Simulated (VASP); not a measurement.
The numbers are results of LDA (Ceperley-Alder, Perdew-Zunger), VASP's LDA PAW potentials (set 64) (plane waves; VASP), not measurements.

VASP ran on this input.

KPOINTS:
```
Regular mesh
0
gamma
11 11 11
```

INCAR:
```
ALGO  =  Normal
EDIFF  =  1E-6
EDIFFG  =  -0.01
ENCUT  =  520
IBRION  =  2
ISIF  =  3
ISMEAR  =  1
LASPH  =  .TRUE.
LCHARG  =  .FALSE.
LMAXMIX  =  4
LREAL  =  .FALSE.
LWAVE  =  .FALSE.
NELM  =  100
NSW  =  60
PREC  =  Accurate
SIGMA  =  0.1
SYSTEM  =  As
```

### POSCAR
```
As
1.0
  3.5020900376  -1.8834124083  -0.0570860850
  3.5020900376   1.8834124083  -0.0570860850
  2.5400069263   0.0000000000   3.0599834944
As
2
Cart
  2.2021397347  -0.0000000000   0.6796899691
  7.3420472668   0.0000000000   2.2661213553
```

POTCAR, in this order: As (LDA.64 set). Program: vasp_std.

The resulting files:

### OSZICAR
```
       N       E                     dE             d eps       ncg     rms          rms(c)
DAV:   1     0.289660742911E+02    0.28966E+02   -0.43558E+03  2628   0.927E+02
DAV:   2    -0.965744855037E+01   -0.38624E+02   -0.37502E+02  4115   0.123E+02
DAV:   3    -0.108240597071E+02   -0.11666E+01   -0.11642E+01  3008   0.263E+01
DAV:   4    -0.108299591218E+02   -0.58994E-02   -0.58629E-02  3321   0.198E+00
DAV:   5    -0.108299363105E+02    0.22811E-04   -0.11938E-04  2946   0.824E-02    0.363E+00
DAV:   6    -0.108025763145E+02    0.27360E-01   -0.77740E-03  2877   0.583E-01    0.215E+00
DAV:   7    -0.107881196212E+02    0.14457E-01   -0.15517E-02  2846   0.840E-01    0.699E-02
DAV:   8    -0.107881023631E+02    0.17258E-04   -0.27493E-04  2719   0.134E-01    0.207E-02
DAV:   9    -0.107881062107E+02   -0.38476E-05   -0.20878E-05  3093   0.328E-02    0.862E-03
DAV:  10    -0.107881057068E+02    0.50387E-06   -0.19077E-06  1951   0.909E-03
   1 F= -.10788106E+02 E0= -.10788193E+02  d E =-.107881E+02
```

File OUTCAR:
```
------------------------ aborting loop because EDIFF is reached ----------------------------------------
  FORCE on cell =-STRESS in cart. coord.  units (eV):
  Direction    XX          YY          ZZ          XY          YZ          ZX
  --------------------------------------------------------------------------------------
  Total       -0.0100722      0.0027561      0.0015340      0.0000000     -0.0000000     -0.0039595
  in kB       -0.3944368      0.1079315      0.0600735      0.0000000     -0.0000000     -0.1550559
  external PRESSURE =      -0.0754773 kB  Pullay stress =       0.0000000 kB
  volume of cell :       40.91
      direct lattice vectors                 reciprocal lattice vectors
     3.502090038 -1.883412408 -0.057086085     0.140865879 -0.265475579 -0.116928836
     3.502090038  1.883412408 -0.057086085     0.140865879  0.265475579 -0.116928836
     2.540006926  0.000000000  3.059983494     0.005255899  0.000000000  0.322436374
 POSITION                                       TOTAL-FORCE (eV/Angst)
 -----------------------------------------------------------------------------------
      2.20214      0.00000      0.67969         0.007324      0.000000      0.002261
      7.34205      0.00000      2.26612        -0.007324      0.000000     -0.002261
 -----------------------------------------------------------------------------------
    total drift:                               -0.000000     -0.000000     -0.000000
  FREE ENERGIE OF THE ION-ELECTRON SYSTEM (eV)
  ---------------------------------------------------
  free  energy   TOTEN  =       -10.7881057068 eV

  energy  without entropy=      -10.7883671767  energy(sigma->0) =      -10.78819286

 reached required accuracy - stopping structural energy minimisation
```
(Selected blocks of OUTCAR.)

OUTCAR:
```
 val. band max:        5.9169527821   @ k =   0.4545   0.0000   0.0000

 cond. band min:       6.1318450023   @ k =   0.3636   0.1818   0.1818


 Fermi energy:         6.0800819162

 k-point     1 :       0.0000    0.0000    0.0000
  band No.  band energies     occupation
      1      -9.3346      2.00000
      2       0.4505      2.00000
      3       3.5777      2.00000
      4       3.8509      2.00000
      5       3.8509      2.00000
      6       8.1259      0.00000
      7       9.1317      0.00000
      8       9.1317      0.00000
      9      12.4177      0.00000

 k-point     2 :       0.0909    0.0000    0.0000
  band No.  band energies     occupation
      1      -9.2210      2.00000
      2      -0.0453      2.00000
      3       3.5972      2.00000
      4       3.7988      2.00000
      5       3.9895      2.00000
      6       8.1882      0.00000
      7       8.8718      0.00000
      8       8.9315      0.00000
      9      11.8710      0.00000

 k-point     3 :       0.1818    0.0000    0.0000
  band No.  band energies     occupation
      1      -8.8821      2.00000
      2      -1.1900      2.00000
      3       3.5252      2.00000
      4       3.6742      2.00000
      5       4.3541      2.00000
      6       7.9115     -0.00000
      7       8.3047      0.00000
      8       8.3674      0.00000
      9      11.6238      0.00000

 k-point     4 :       0.2727   -0.0000   -0.0000
  band No.  band energies     occupation
      1      -8.3242      2.00000
      2      -2.5640      2.00000
      3       3.4832      2.00000
      4       3.5398      2.00000
      5       4.7093      2.00000
      6       7.2270     -0.00000
      7       7.5069     -0.00000
      8       7.6885     -0.00000
      9      12.3089      0.00000

 k-point     5 :       0.3636    0.0000    0.0000
  band No.  band energies     occupation
      1      -7.5646      2.00000
      2      -3.9450      2.00000
      3       3.4412      2.00000
...
```

The compound is As in the a7 structure. It was relaxed first. The start is the result of an earlier pass. The run is metallic: band 6 is occupied at k = 0.4545 0 0 and empty at Γ, so the lines "val. band max" and "cond. band min" only give the highest occupied and lowest empty levels on this mesh, not the edges of a band gap.
